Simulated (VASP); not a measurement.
# H4C13 in VASP: notebook

H4C13 is run at these levels: PBE+D3(BJ), PBE+D4; tasks: single point.

Program: VASP 6.6.1. These are calculated values, not measurements. Logs are shortened: lines on timing, memory, paths and dates and some standing lists are left out, and cuts for length are marked.

## 1. The cell of the first run

The cell holds a slab with vacuum, 17 atoms: a = 4.261 Å, b = 4.261 Å, c = 21.350 Å, α = 90.00°, β = 90.00°, γ = 120.00°.

## 2. Single point, PBE+D3(BJ)

Contents of INCAR:

```
PREC     = Accurate       # precision mode
ENCUT    = 520            # plane-wave cutoff, eV
EDIFF    = 1E-6           # SCF threshold, eV
ISMEAR   = 0              # smearing method
SIGMA    = 0.05           # smearing width, eV
LREAL    = Auto         
LASPH    = True           # aspherical terms in the spheres
NELM     = 100            # most SCF steps
ALGO     = Normal         # electronic algorithm
ISIF     = 2              # what is computed and relaxed
LWAVE    = False          # write WAVECAR
LCHARG   = False          # write CHGCAR
LDIPOL   = True         
IDIPOL   = 3            
DIPOL    = 0.5 0.5 0.571
GGA      = PE             # functional
IVDW     = 12             # dispersion correction
NBANDS   = 42             # bands
```

Contents of KPOINTS:

```
regular mesh
0
Gamma
  6 6 1
```

Contents of POSCAR:

```
H4C13
1.0
    3.6900000000      2.1304224933      0.0000000000
   -3.6900000000      2.1304224933      0.0000000000
    0.0000000000      0.0000000000     21.3500000000
C H
13 4
Direct
    0.0000000000      0.0000000000      0.5784543326
    0.3333333333      0.3333333333      0.5784543326
    0.0000000000      0.0000000000      0.4215456674
    0.3333333333      0.0000000000      0.4215456674
    0.3333333333      0.6666666667      0.5784543326
    0.6666666667      1.0000000000      0.5784543326
    0.3333333333      0.6666666667      0.4215456674
    0.6666666667      0.6666666667      0.4215456674
    0.6666666667      0.3333333333      0.5784543326
    1.0000000000      0.6666666667      0.5784543326
    0.6666666667      0.3333333333      0.4215456674
    1.0000000000      0.3333333333      0.4215456674
    0.3431247260      0.0050404114      0.7414294599
    0.3344378569      0.0010048965      0.7926951631
    0.3463245667     -0.2357950644      0.7243833994
    0.5880890408      0.2488375287      0.7255165257
    0.1036182634      0.0061097661      0.7230773607
```

Potentials or basis: VASP PAW PBE potentials, release 64 (C, H).

On the command line:

```sh
$ cat potpaw_PBE.64/C/POTCAR potpaw_PBE.64/H/POTCAR > POTCAR
$ mpirun -np 1 vasp_std > vasp.out
```

OUTCAR:

```text
PREC = Accurate
   ENCUT = 520
   EDIFF = 1E-6
   ISMEAR = 0
   LREAL = Auto
   LASPH = True
   NELM = 100
   ISIF = 2
   GGA = PE
   IVDW = 12
 IVDW          = 12

 ion  position               nearest neighbor table
   1  0.000  0.000  0.578-   2 1.42   6 1.42  10 1.42
   2  0.333  0.333  0.578-   1 1.42   5 1.42   9 1.42
   3  0.000  0.000  0.422-   8 1.42   4 1.42  12 1.42
   4  0.333  0.000  0.422-   3 1.42   7 1.42  11 1.42
   5  0.333  0.667  0.578-  10 1.42   6 1.42   2 1.42
   6  0.667  0.000  0.578-   1 1.42   9 1.42   5 1.42
   7  0.333  0.667  0.422-   4 1.42  12 1.42   8 1.42
   8  0.667  0.667  0.422-   3 1.42   7 1.42  11 1.42
   9  0.667  0.333  0.578-   6 1.42  10 1.42   2 1.42
  10  0.000  0.667  0.578-   1 1.42   5 1.42   9 1.42
  11  0.667  0.333  0.422-  12 1.42   4 1.42   8 1.42
  12  0.000  0.333  0.422-   3 1.42  11 1.42   7 1.42
  13  0.343  0.005  0.741-  14 1.09  17 1.10  15 1.10  16 1.10
  14  0.334  0.001  0.793-  13 1.09
  15  0.346  0.764  0.724-  13 1.10
  16  0.588  0.249  0.726-  13 1.10
  17  0.104  0.006  0.723-  13 1.10

  LATTYP: Found a hexagonal cell.
 ALAT       =     4.2608449866
 C/A-ratio  =     5.0107431899

  Lattice vectors:

 A1 = (   3.6900000000,   2.1304224933,   0.0000000000)
 A2 = (  -3.6900000000,   2.1304224933,   0.0000000000)
 A3 = (   0.0000000000,   0.0000000000,  21.3500000000)

Analysis of symmetry for initial positions (statically):
=====================================================================
 Subroutine PRICEL returns:
 Original cell was already a primitive cell.

 Routine SETGRP: Setting up the symmetry group for a
 hexagonal supercell.

 Subroutine GETGRP returns: Found  1 space group operations
 (whereof  1 operations were pure point group operations)
 out of a pool of 24 trial point group operations.

The static configuration has the point symmetry C_1 .

Analysis of symmetry for dynamics (positions and initial velocities):
=====================================================================
 Subroutine PRICEL returns:
 Original cell was already a primitive cell.

 Routine SETGRP: Setting up the symmetry group for a
 hexagonal supercell.

 Subroutine GETGRP returns: Found  1 space group operations
 (whereof  1 operations were pure point group operations)
 out of a pool of 24 trial point group operations.

The dynamic configuration has the point symmetry C_1 .

 Subroutine INISYM returns: Found  1 space group operations
 (whereof  1 operations are pure point group operations),
 and found     1 'primitive' translations

----------------------------------------------------------------------------------------

                                     Primitive cell

  volume of cell :     335.6758

  direct lattice vectors                    reciprocal lattice vectors
     3.690000000  2.130422493  0.000000000     0.135501355  0.234695231  0.000000000
    -3.690000000  2.130422493  0.000000000    -0.135501355  0.234695231  0.000000000
     0.000000000  0.000000000 21.350000000     0.000000000  0.000000000  0.046838407

  length of vectors
     4.260844987  4.260844987 21.350000000     0.271002710  0.271002710  0.046838407

  position of ions in fractional coordinates (direct lattice)
     0.000000000  0.000000000  0.578454333
     0.333333333  0.333333333  0.578454333
     0.000000000  0.000000000  0.421545667
     0.333333333  0.000000000  0.421545667
     0.333333333  0.666666667  0.578454333
     0.666666667  0.000000000  0.578454333
[... 9 lines left out ...]
     0.588089041  0.248837529  0.725516526
     0.103618263  0.006109766  0.723077361

  ion indices of the primitive-cell ions
   primitive index   ion index
                 1           1
                 2           2
                 3           3
                 4           4
                 5           5
                 6           6
[... 9 lines left out ...]
                16          16
                17          17

----------------------------------------------------------------------------------------

 KPOINTS: regular mesh

Automatic generation of k-mesh.
 Grid dimensions read from file:
 generate k-points for:    6    6    1

 Generating k-lattice:

  Cartesian coordinates                     Fractional coordinates (reciprocal lattice)
     0.022583559  0.039115872  0.000000000     0.166666667  0.000000000  0.000000000
    -0.022583559  0.039115872  0.000000000     0.000000000  0.166666667  0.000000000
     0.000000000  0.000000000  0.046838407     0.000000000  0.000000000  1.000000000

  Length of vectors
     0.045167118  0.045167118  0.046838407

  Shift w.r.t. Gamma in fractional coordinates (k-lattice)
     0.000000000  0.000000000  0.000000000

 Subroutine IBZKPT returns following result:
 ===========================================

 Found     20 irreducible k-points:

 Following reciprocal coordinates:
            Coordinates               Weight
  0.000000  0.000000  0.000000      1.000000
  0.166667  0.000000  0.000000      2.000000
  0.000000  0.166667  0.000000      2.000000
 -0.166667  0.166667  0.000000      2.000000
  0.333333 -0.000000  0.000000      2.000000
 -0.000000  0.333333  0.000000      2.000000
[... 12 lines left out ...]
  0.500000 -0.166667  0.000000      2.000000
  0.333333  0.333333  0.000000      2.000000
   k-points           NKPTS =     20   k-points in BZ     NKDIM =     20   number of bands    NBANDS=     42
   number of dos      NEDOS =    301   number of ions     NIONS =     17
   total plane-waves  NPLWV = 163840
   dimension x,y,z NGX =    32 NGY =   32 NGZ =  160
   dimension x,y,z NGXF=    64 NGYF=   64 NGZF=  320
   ions per type =              13   4
   NGX,Y,Z   is equivalent  to a cutoff of  12.49, 12.49, 12.46 a.u.
   NGXF,Y,Z  is equivalent  to a cutoff of  24.97, 24.97, 24.92 a.u.
 SYSTEM =  unknown system
   PREC   = accura    normal or accurate (medium, high low for compatibility)
   ISTART =      0    job   : 0-new  1-cont  2-samecut
   ICHARG =      2    charge: 1-file 2-atom 10-const
   ISPIN  =      1    spin polarized calculation?
   LNONCOLLINEAR =      F non collinear calculations
   LSORBIT =      F    spin-orbit coupling
   LASPH  =      T    aspherical Exc in radial PAW
   ENCUT  =  520.0 eV  38.22 Ry    6.18 a.u.   7.92  7.92 39.70*2*pi/ulx,y,z
   NELM   =    100;   NELMIN=  2; NELMDL= -5     # of ELM steps
   EDIFF  = 0.1E-05   stopping-criterion for ELM
   LREAL  =      T    real-space projection
   EDIFFG = 0.1E-04   stopping-criterion for IOM
   NSW    =      0    number of steps for IOM
   IBRION =     -1    ionic relax: 0-MD 1-quasi-New 2-CG
   NFREE  =      0    steps in history (QN), initial steepest desc. (CG)
   ISIF   =      2    stress and relaxation
   ISYM   =      2    0-nonsym 1-usesym 2-fastsym
   POTIM  = 0.5000    time-step for ionic-motion
   TEBEG  =    0.0;   TEEND  =   0.0 temperature during run
   PSTRESS=    0.0 pullay stress
   NELECT =      56.0000    total number of electrons
   NUPDOWN=      -1.0000    fix difference up-down
   EMIN   =  10.00;   EMAX   =-10.00  energy-range for DOS
   EFERMI =   0.00;   METHOD = LEGACY
   ISMEAR =     0;   SIGMA  =   0.05  broadening in eV -4-tet -1-fermi 0-gaus
   EFERMI_NEDOS =   21; number of points for ismear=-14 and -15
   IALGO  =     38    algorithm
   IMIX   =      4    mixing-type and parameters
     AMIX     =   0.40;   BMIX     =  1.00
     AMIX_MAG =   1.60;   BMIX_MAG =  1.00
  volume/ion in A,a.u.               =      19.75       133.25
  Fermi-wavevector in a.u.,A,eV,Ry     =   0.901220  1.703059 11.050619  0.812198
  Thomas-Fermi vector in A             =   2.024274
   LORBIT       =      0    0 simple, 1 ext, 2 COOP (PROOUT), +10 PAW based schemes
   GGA     = PE    functional components
   LHFCALC =     F    Hartree Fock is set to
   AEXX    =    0.0000 exact exchange contribution
   IVDW    =    12    specifies the selected vdW correction
   LEPSILON=     F    determine dielectric tensor
   LRPA    =     F    only Hartree local field effects (RPA)
 non-spin polarized calculation
 Gauss-broadening in eV      SIGMA  =   0.05
  energy-cutoff  :      520.00
  volume of cell :      335.68
 maximum number of plane-waves:      9078
   NGX = 15   NGY = 15   NGZ = 79

 dipolmoment           0.000000      0.000000      0.000011 electrons x Angstroem

 number of electron      56.0000001 magnetization

 dipolmoment           0.000000      0.000000     -0.001115 electrons x Angstroem

 Free energy of the ion-electron system (eV)
  ---------------------------------------------------
  ext. energy  EPLUGINS =         0.00000000
  ---------------------------------------------------
  free energy    TOTEN  =      -134.61590890 eV

  energy without entropy =     -134.61277494  energy(sigma->0) =     -134.61434192

 E-fermi :  -1.0484     XC(G=0):  -4.6143

 val. band max:       -1.0486673773   @ k =   0.0000   0.0000   0.0000
 cond. band min:      -1.0478328701   @ k =   0.0000   0.0000   0.0000
 fundamental gap:      0.0008345072
 Fermi energy:        -1.0483710688

 k-point     1 :       0.0000    0.0000    0.0000
  band No.  band energies     occupation
      1     -20.6877      2.00000
      2     -20.5360      2.00000
      3     -13.9587      2.00000
      4     -13.7002      2.00000
      5     -13.6999      2.00000
      6     -13.6516      2.00000
[... 32 lines left out ...]
     39       6.5650      0.00000
     40       7.1694      0.00000

 k-point     2 :       0.1667    0.0000    0.0000
  band No.  band energies     occupation
      1     -20.4670      2.00000
      2     -20.3173      2.00000
      3     -15.4244      2.00000
      4     -15.3235      2.00000
      5     -14.6127      2.00000
      6     -14.5597      2.00000
[... 763 lines left out ...]
     39       6.0431      0.00000
     40       6.2845      0.00000

 k-point    20 :       0.3333    0.3333    0.0000
  band No.  band energies     occupation
      1     -18.0792      2.00000
      2     -18.0790      2.00000
      3     -18.0788      2.00000
      4     -17.9513      2.00000
      5     -17.9511      2.00000
      6     -17.9509      2.00000
[... 32 lines left out ...]
     39       5.7773      0.00000
     40       6.0875      0.00000
 [bands above 40 left out]

------------------------ aborting loop because EDIFF is reached ----------------------------------------

 vacuum level on the upper side and lower side of the slab       (xc-potential included)        -0.013         0.000

 Edisp (eV)   -1.67310

 E8    (eV) :    -0.4806

  FORCE on cell =-STRESS in cart. coord.  units (eV):
  Direction    XX          YY          ZZ          XY          YZ          ZX
  --------------------------------------------------------------------------------------
  -------------------------------------------------------------------------------------
  Total       2.19969     2.19816    -0.10134    -0.00231     0.00284     0.00280
  in kB      10.49911    10.49181    -0.48369    -0.01103     0.01355     0.01337
  external pressure =        6.84 kB  Pullay stress =        0.00 kB

 VOLUME and BASIS-vectors are now :
 -----------------------------------------------------------------------------
  energy-cutoff  :      520.00
  volume of cell :      335.68
      direct lattice vectors                 reciprocal lattice vectors
     3.690000000  2.130422493  0.000000000     0.135501355  0.234695231  0.000000000
    -3.690000000  2.130422493  0.000000000    -0.135501355  0.234695231  0.000000000
     0.000000000  0.000000000 21.350000000     0.000000000  0.000000000  0.046838407

 POSITION                                       TOTAL-FORCE (eV/Angst)
 -----------------------------------------------------------------------------------
      0.00000      0.00000     12.35000        -0.008473     -0.005223     -0.009805
      0.00000      1.42028     12.35000        -0.008172      0.010413      0.016361
      0.00000      0.00000      9.00000         0.000210     -0.000003      0.010267
      1.23000      0.71014      9.00000         0.004452      0.002462     -0.016493
     -1.23000      2.13042     12.35000         0.008591     -0.005294     -0.018941
      2.46000      1.42028     12.35000         0.003853      0.002445      0.016140
[... 9 lines left out ...]
      1.25184      1.78301     15.48978         0.000437      0.017080     -0.005514
      0.35981      0.23377     15.43770        -0.014206     -0.007983     -0.006540
 -----------------------------------------------------------------------------------
    total drift:                               -0.003055      0.000358     -0.004039

  FREE ENERGIE OF THE ION-ELECTRON SYSTEM (eV)
  ---------------------------------------------------
  free  energy   TOTEN  =      -136.2890116638 eV

  energy  without entropy=     -136.2858777035  energy(sigma->0) =     -136.28744468

 vacuum level on the upper side and lower side of the slab         3.191         3.204
```

Wall time 6.4 min (1 thread of Intel Xeon Platinum 8488C (Sapphire Rapids), shared host); peak memory 0.48 GiB.

What came out:

| Property | Result |
| --- | --- |
| Free energy | -136.2890 eV |
| Largest force | 0.022 eV/Å |
| Band gap on the k mesh | zero (filled and empty bands touch) |
| Dispersion energy per atom | -0.098 eV |

Forces on the atoms (eV/Å):
```
C   -0.008 -0.005 -0.010
C   -0.008  0.010  0.016
C    0.000  0.000  0.010
C    0.004  0.002 -0.016
C    0.009 -0.005 -0.019
C    0.004  0.002  0.016
C    0.000  0.000  0.020
C    0.000 -0.005 -0.016
C    0.000  0.010 -0.019
C    0.005 -0.013  0.017
C    0.000  0.000  0.020
C   -0.004  0.002 -0.016
C   -0.003  0.001 -0.007
H    0.000  0.000  0.022
H    0.015 -0.008 -0.006
H    0.000  0.017 -0.006
H   -0.014 -0.008 -0.007
```

## 3. Single point, PBE+D4

Contents of INCAR:

```
  PREC = Accurate
  ENCUT = 520
  EDIFF = 1E-7
  ISMEAR = 0
  SIGMA = 0.05
  LREAL = Auto
  LASPH = True
  NELM = 100
  ALGO = Normal
  ISIF = 2
  LWAVE = False
  LCHARG = False
  LDIPOL = True
  IDIPOL = 3
  DIPOL = 0.5 0.5 0.571
  GGA = PE
  IVDW = 13
  NBANDS = 42
```

KPOINTS is that of step 2.

Changes to POSCAR since step 2:

```diff
@@ -20,6 +20,6 @@
     1.0000000000      0.3333333333      0.4215456674
-    0.3431247260      0.0050404114      0.7414294599
-    0.3344378569      0.0010048965      0.7926951631
-    0.3463245667     -0.2357950644      0.7243833994
-    0.5880890408      0.2488375287      0.7255165257
-    0.1036182634      0.0061097661      0.7230773607
+    0.3352722297      0.0004624596      0.7418629439
+    0.3373219274      0.0016136394      0.7931573969
+    0.3344419094     -0.2423447321      0.7248019411
+    0.5770002102      0.2423597932      0.7244779911
+    0.0923055999      0.0002161239      0.7250564324
```

Potentials or basis: VASP PAW PBE potentials, release 64 (C, H).

On the command line:

```sh
$ cat potpaw_PBE.64/C/POTCAR potpaw_PBE.64/H/POTCAR > POTCAR
$ mpirun -np 1 vasp_std > vasp.out
```

Wall time 7.1 min (1 thread of Intel Xeon Platinum 8488C (Sapphire Rapids), shared host); peak memory 0.48 GiB.

It converged, with:

| Property | Result |
| --- | --- |
| Free energy | -136.5211 eV |
| Largest force | 0.030 eV/Å |
| Band gap on the k mesh | zero (filled and empty bands touch) |
| Dispersion energy per atom | -0.112 eV |

Forces on the atoms (eV/Å):
```
C   -0.009 -0.005 -0.018
C   -0.009  0.010  0.007
C    0.000  0.000  0.019
C    0.004  0.002 -0.008
C    0.008 -0.005 -0.028
C    0.004  0.003  0.007
C    0.000  0.000  0.028
C    0.000 -0.005 -0.008
C    0.000  0.010 -0.029
C    0.004 -0.012  0.008
C    0.000  0.000  0.028
C   -0.004  0.002 -0.008
C    0.003 -0.001 -0.003
H    0.000  0.000  0.023
H    0.018 -0.010 -0.006
H    0.000  0.021 -0.006
H   -0.018 -0.010 -0.006
```

Levels at points of the mesh, in eV from the Fermi level:
```tsv
k point	band 26	band 27	band 28	band 29	band 30	band 31
(0.00, 0.00, 0.00)	-0.33	0.00	0.00	0.00	0.00	0.35
(0.50, 0.00, 0.00)	-4.78	-2.56	-2.20	1.54	1.89	5.31
(0.00, 0.50, 0.00)	-4.78	-2.56	-2.20	1.54	1.89	5.30
(0.50, 0.50, 0.00)	-4.78	-2.56	-2.20	1.54	1.89	5.31
```
